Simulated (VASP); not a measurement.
# Li (Fm-3m) in VASP: single point with HSE06

Aim: the single point of Li with HSE06.

Program: VASP 6.6.1. These are calculated values, not measurements. Logs are shortened: lines on timing, memory, paths and dates and some standing lists are left out, and cuts for length are marked.

### 1 Starting point

The structure is cubic, space group Fm-3m (No. 225). The conventional cell has a = 4.321 Å, b = 4.321 Å, c = 4.321 Å, α = 90.00°, β = 90.00°, γ = 90.00°. Li (site symmetry m-3m) is surrounded by 12 Li at 3.06 Å.

This isn't the form of Li at room conditions, which is bcc.

### 2 Single point, HSE06

Contents of POSCAR:

```
Li
1.0
    0.0000000000      2.1604092505      2.1604092505
    2.1604092505      0.0000000000      2.1604092505
    2.1604092505      2.1604092505      0.0000000000
Li
1
Direct
    0.0000000000      0.0000000000      0.0000000000
```

Contents of INCAR.step1:

```
SYSTEM = Li
ALGO     = Normal         ! electronic algorithm
EDIFF    = 1E-5           ! SCF threshold, eV
ENCUT    = 520            ! plane-wave cutoff, eV
GGA      = PE             ! functional
ISIF     = 2              ! what is computed and relaxed
ISMEAR   = -1             ! smearing method
LASPH    = .True.         ! aspherical terms in the spheres
LCHARG   = .False.        ! write CHGCAR
LREAL    = .False.        ! projectors in reciprocal space
LWAVE    = .True.         ! write WAVECAR
NBANDS   = 8              ! bands
NELM     = 60             ! most SCF steps
PREC     = Accurate       ! precision mode
SIGMA    = 0.1            ! smearing width, eV
```

Contents of INCAR.step2:

```
SYSTEM = Li
ALGO     = Normal         ! electronic algorithm
EDIFF    = 1E-6           ! SCF threshold, eV
ENCUT    = 520            ! plane-wave cutoff, eV
GGA      = PE             ! functional
HFSCREEN = 0.2079         ! screening, 1/A
ISIF     = 2              ! what is computed and relaxed
ISMEAR   = -1             ! smearing method
ISTART   = 1            
LASPH    = .True.         ! aspherical terms in the spheres
LCHARG   = .False.        ! write CHGCAR
LHFCALC  = .True.         ! exact exchange
LREAL    = .False.        ! projectors in reciprocal space
LWAVE    = .False.        ! write WAVECAR
NBANDS   = 8              ! bands
NELM     = 60             ! most SCF steps
PREC     = Accurate       ! precision mode
PRECFOCK = Normal       
SIGMA    = 0.1            ! smearing width, eV
```

Contents of KPOINTS:

```
k-points
0
Gamma
  7 7 7
  0 0 0
```

Potentials or basis: VASP PAW PBE potentials, release 64 (Li_sv).

On the command line:

```console
cat potpaw_PBE.64/Li_sv/POTCAR > POTCAR
cp INCAR.step1 INCAR
mpirun -np 1 vasp_std > vasp.out
cp INCAR.step2 INCAR
mpirun -np 1 vasp_std > vasp.out
```

OUTCAR:

```text
SYSTEM = Li
   EDIFF = 1E-6
   ENCUT = 520
   GGA = PE
   HFSCREEN = 0.2079
   ISIF = 2
   ISMEAR = -1
   ISTART = 1
   LASPH = .True.
   LHFCALC = .True.
   LREAL = .False.
   NELM = 60
   PREC = Accurate
   PRECFOCK = Normal

 ion  position               nearest neighbor table
   1  0.000  0.000  0.000-

  LATTYP: Found a face centered cubic cell.
 ALAT       =     4.3208185010

  Lattice vectors:

 A1 = (   0.0000000000,   2.1604092505,   2.1604092505)
 A2 = (   2.1604092505,   0.0000000000,   2.1604092505)
 A3 = (   2.1604092505,   2.1604092505,   0.0000000000)

Analysis of symmetry for initial positions (statically):
=====================================================================
 Subroutine PRICEL returns:
 Original cell was already a primitive cell.

 Routine SETGRP: Setting up the symmetry group for a
 face centered cubic supercell.

 Subroutine GETGRP returns: Found 48 space group operations
 (whereof 48 operations were pure point group operations)
 out of a pool of 48 trial point group operations.

The static configuration has the point symmetry O_h .

Analysis of symmetry for dynamics (positions and initial velocities):
=====================================================================
 Subroutine PRICEL returns:
 Original cell was already a primitive cell.

 Routine SETGRP: Setting up the symmetry group for a
 face centered cubic supercell.

 Subroutine GETGRP returns: Found 48 space group operations
 (whereof 48 operations were pure point group operations)
 out of a pool of 48 trial point group operations.

The dynamic configuration has the point symmetry O_h .

 Subroutine INISYM returns: Found 48 space group operations
 (whereof 48 operations are pure point group operations),
 and found     1 'primitive' translations

----------------------------------------------------------------------------------------

                                     Primitive cell

  volume of cell :      20.1669

  direct lattice vectors                    reciprocal lattice vectors
     0.000000000  2.160409250  2.160409250    -0.231437631  0.231437631  0.231437631
     2.160409250  0.000000000  2.160409250     0.231437631 -0.231437631  0.231437631
     2.160409250  2.160409250  0.000000000     0.231437631  0.231437631 -0.231437631

  length of vectors
     3.055280062  3.055280062  3.055280062     0.400861737  0.400861737  0.400861737

  position of ions in fractional coordinates (direct lattice)
     0.000000000  0.000000000  0.000000000

  ion indices of the primitive-cell ions
   primitive index   ion index
                 1           1

----------------------------------------------------------------------------------------

 KPOINTS: k-points

Automatic generation of k-mesh.
 Grid dimensions read from file:
 generate k-points for:    7    7    7

 Generating k-lattice:

  Cartesian coordinates                     Fractional coordinates (reciprocal lattice)
    -0.033062519  0.033062519  0.033062519     0.142857143  0.000000000  0.000000000
     0.033062519 -0.033062519  0.033062519     0.000000000  0.142857143  0.000000000
     0.033062519  0.033062519 -0.033062519     0.000000000  0.000000000  0.142857143

  Length of vectors
     0.057265962  0.057265962  0.057265962

  Shift w.r.t. Gamma in fractional coordinates (k-lattice)
     0.000000000  0.000000000  0.000000000

 Subroutine IBZKPT returns following result:
 ===========================================

 Found     20 irreducible k-points:

 Following reciprocal coordinates:
            Coordinates               Weight
  0.000000  0.000000  0.000000      1.000000
  0.142857  0.000000  0.000000      8.000000
  0.285714  0.000000  0.000000      8.000000
  0.428571  0.000000  0.000000      8.000000
  0.142857  0.142857  0.000000      6.000000
  0.285714  0.142857  0.000000     24.000000
[... 12 lines left out ...]
 -0.428571  0.428571  0.142857     24.000000
 -0.285714  0.428571  0.142857     24.000000
   k-points           NKPTS =     20   k-points in BZ     NKDIM =    343   number of bands    NBANDS=      8
   number of dos      NEDOS =    301   number of ions     NIONS =      1
   total plane-waves  NPLWV =  13824
   dimension x,y,z NGX =    24 NGY =   24 NGZ =   24
   dimension x,y,z NGXF=    48 NGYF=   48 NGZF=   48
   ions per type =               1
   NGX,Y,Z   is equivalent  to a cutoff of  13.06, 13.06, 13.06 a.u.
   NGXF,Y,Z  is equivalent  to a cutoff of  26.12, 26.12, 26.12 a.u.
 SYSTEM =  Li
   PREC   = accura    normal or accurate (medium, high low for compatibility)
   ISTART =      1    job   : 0-new  1-cont  2-samecut
   ICHARG =      0    charge: 1-file 2-atom 10-const
   ISPIN  =      1    spin polarized calculation?
   LNONCOLLINEAR =      F non collinear calculations
   LSORBIT =      F    spin-orbit coupling
   LASPH  =      T    aspherical Exc in radial PAW
   ENCUT  =  520.0 eV  38.22 Ry    6.18 a.u.   5.68  5.68  5.68*2*pi/ulx,y,z
   NELM   =     60;   NELMIN=  2; NELMDL=  0     # of ELM steps
   EDIFF  = 0.1E-05   stopping-criterion for ELM
   LREAL  =      F    real-space projection
   EDIFFG = 0.1E-04   stopping-criterion for IOM
   NSW    =      0    number of steps for IOM
   IBRION =     -1    ionic relax: 0-MD 1-quasi-New 2-CG
   NFREE  =      0    steps in history (QN), initial steepest desc. (CG)
   ISIF   =      2    stress and relaxation
   ISYM   =      3    0-nonsym 1-usesym 2-fastsym
   POTIM  = 0.5000    time-step for ionic-motion
   TEBEG  =    0.0;   TEEND  =   0.0 temperature during run
   PSTRESS=    0.0 pullay stress
   NELECT =       3.0000    total number of electrons
   NUPDOWN=      -1.0000    fix difference up-down
   EMIN   =  10.00;   EMAX   =-10.00  energy-range for DOS
   EFERMI =   0.00;   METHOD = LEGACY
   ISMEAR =    -1;   SIGMA  =   0.10  broadening in eV -4-tet -1-fermi 0-gaus
   EFERMI_NEDOS =   21; number of points for ismear=-14 and -15
   IALGO  =     38    algorithm
   IMIX   =      1    mixing-type and parameters
     AMIX     =   0.40;   BMIX     =  1.00
     AMIX_MAG =   1.60;   BMIX_MAG =  1.00
  volume/ion in A,a.u.               =      20.17       136.09
  Fermi-wavevector in a.u.,A,eV,Ry     =   0.867433  1.639210 10.237565  0.752440
  Thomas-Fermi vector in A             =   1.985966
   LORBIT       =      0    0 simple, 1 ext, 2 COOP (PROOUT), +10 PAW based schemes
   GGA     = PE    functional components
   LHFCALC =     T    Hartree Fock is set to
   PRECFOCK=normal    Normal, Fast or Accurate (Low or Medium for compatibility)
   ENCUT4O =  -1.0   cutoff for four orbital integrals eV
   NKREDX  =     1    reduce k-point grid by
   NKREDY  =     1    reduce k-point grid by
   NKREDZ  =     1    reduce k-point grid by
   AEXX    =    0.2500 exact exchange contribution
   HFSCREEN=    0.2079 screening length (either q_TF or 0.3 A-1)
   HFSCREENC=   0.2079 screening length for correlation (either q_TF or 0.3 A-1)
   ENCUTFOCK=  -1.0 apply spherical cutoff to Coloumb kernel
   IVDW    =     0    specifies the selected vdW correction
   LEPSILON=     F    determine dielectric tensor
   LRPA    =     F    only Hartree local field effects (RPA)
 non-spin polarized calculation
  energy-cutoff  :      520.00
  volume of cell :       20.17
 maximum number of plane-waves:       553
  NGX = 18; NGY = 18; NGZ = 18

 number of electron       2.9999995 magnetization

 Free energy of the ion-electron system (eV)
  ---------------------------------------------------
  ext. energy  EPLUGINS =         0.00000000
  ---------------------------------------------------
  free energy    TOTEN  =        -1.99898690 eV

  energy without entropy =       -1.99237103  energy(sigma->0) =       -1.99567896

 E-fermi :   0.8398     XC(G=0):  -5.9593

 val. band max:        0.3583722982   @ k =   0.4286   0.2857   0.0000
 cond. band min:       1.0876681743   @ k =  -0.2857   0.2857   0.0000
 fundamental gap:      0.7292958762
 Fermi energy:         0.8397980961

 k-point     1 :       0.0000    0.0000    0.0000
  band No.  band energies     occupation
      1     -49.5406      2.00000
      2      -3.7258      2.00000
      3      15.8952      0.00000
      4      15.8954      0.00000
      5      15.8954      0.00000
      6      19.6821      0.00000
      7      19.6821      0.00000
      8      19.6821      0.00000

 k-point     2 :       0.1429    0.0000    0.0000
  band No.  band energies     occupation
      1     -49.5369      2.00000
      2      -3.2723      2.00000
      3      12.6867      0.00000
      4      15.2248      0.00000
      5      15.2249      0.00000
      6      18.9843      0.00000
      7      20.8082      0.00000
      8      20.8083      0.00000

 k-point     3 :       0.2857    0.0000    0.0000
  band No.  band energies     occupation
      1     -49.5285      2.00000
      2      -1.9149      2.00000
      3       8.2114      0.00000
      4      14.4565      0.00000
      5      14.4566      0.00000
      6      19.3678      0.00000
      7      19.6642      0.00000
      8      19.6642      0.00000

 k-point     4 :       0.4286    0.0000    0.0000
  band No.  band energies     occupation
      1     -49.5220      2.00000
      2       0.1026      1.99874
      3       4.6382      0.00000
      4      14.1610      0.00000
      5      14.1611      0.00000
      6      18.2043      0.00000
      7      18.2044      0.00000
      8      18.7250      0.00000

 k-point     5 :       0.1429    0.1429    0.0000
  band No.  band energies     occupation
      1     -49.5357      2.00000
      2      -3.1193      2.00000
      3      13.6133      0.00000
      4      13.6134      0.00000
      5      15.8334      0.00000
      6      16.1036      0.00000
      7      18.9167      0.00000
      8      22.8379      0.00000
[... 133 lines left out ...]
 k-point    18 :      -0.4286    0.2857    0.1429
  band No.  band energies     occupation
      1     -49.5183      2.00000
      2       1.4332      0.00528
      3       5.1567      0.00000
      4       9.3214      0.00000
      5      11.3694      0.00000
      6      17.0165      0.00000
      7      20.3651      0.00000
      8      22.7918      0.00000

 k-point    19 :      -0.4286    0.4286    0.1429
  band No.  band energies     occupation
      1     -49.5164      2.00000
      2       2.1653      0.00000
      3       6.7880      0.00000
      4       6.9067      0.00000
      5      10.1581      0.00000
      6      16.4097      0.00000
      7      17.7025      0.00000
      8      25.3323      0.00000

 k-point    20 :      -0.2857    0.4286    0.1429
  band No.  band energies     occupation
      1     -49.5159      2.00000
      2       3.7977      0.00000
      3       4.2304      0.00000
      4       6.8898      0.00000
      5      10.3428      0.00000
      6      17.3714      0.00000
      7      20.7317      0.00000
      8      22.7722      0.00000

------------------------ aborting loop because EDIFF is reached ----------------------------------------

  FORCE on cell =-STRESS in cart. coord.  units (eV):
  Direction    XX          YY          ZZ          XY          YZ          ZX
  --------------------------------------------------------------------------------------
  -------------------------------------------------------------------------------------
  Total        0.0293317      0.0293317      0.0293317      0.0000000      0.0000000      0.0000000
  in kB        2.3302859      2.3302859      2.3302859      0.0000000      0.0000000      0.0000000
  external PRESSURE =       2.3302859 kB  Pullay stress =       0.0000000 kB

 VOLUME and BASIS-vectors are now :
 -----------------------------------------------------------------------------
  energy-cutoff  :      520.00
  volume of cell :       20.17
      direct lattice vectors                 reciprocal lattice vectors
     0.000000000  2.160409250  2.160409250    -0.231437631  0.231437631  0.231437631
     2.160409250  0.000000000  2.160409250     0.231437631 -0.231437631  0.231437631
     2.160409250  2.160409250  0.000000000     0.231437631  0.231437631 -0.231437631

 POSITION                                       TOTAL-FORCE (eV/Angst)
 -----------------------------------------------------------------------------------
      0.00000      0.00000      0.00000         0.000000      0.000000     -0.000000
 -----------------------------------------------------------------------------------
    total drift:                               -0.000000      0.000000     -0.000000

  FREE ENERGIE OF THE ION-ELECTRON SYSTEM (eV)
  ---------------------------------------------------
  free  energy   TOTEN  =        -1.9989868999 eV

  energy  without entropy=       -1.9923710255  energy(sigma->0) =       -1.99567896
```

It took 2 min on 1 thread of Intel Xeon Platinum 8375C at 2.90GHz (Ice Lake), shared host; peak memory 0.23 GiB.

Results:

```
Free energy            : -1.9990 eV
Band gap on the k mesh : none (metal or under the smearing width)
```

Caveat: the cutoff is under 1.25 times the usual one of these potentials, so pressure, stress and relaxed cells hold a basis-set (Pulay) error; the PAW data sets were made with another functional, which shifts forces and pressure a little.
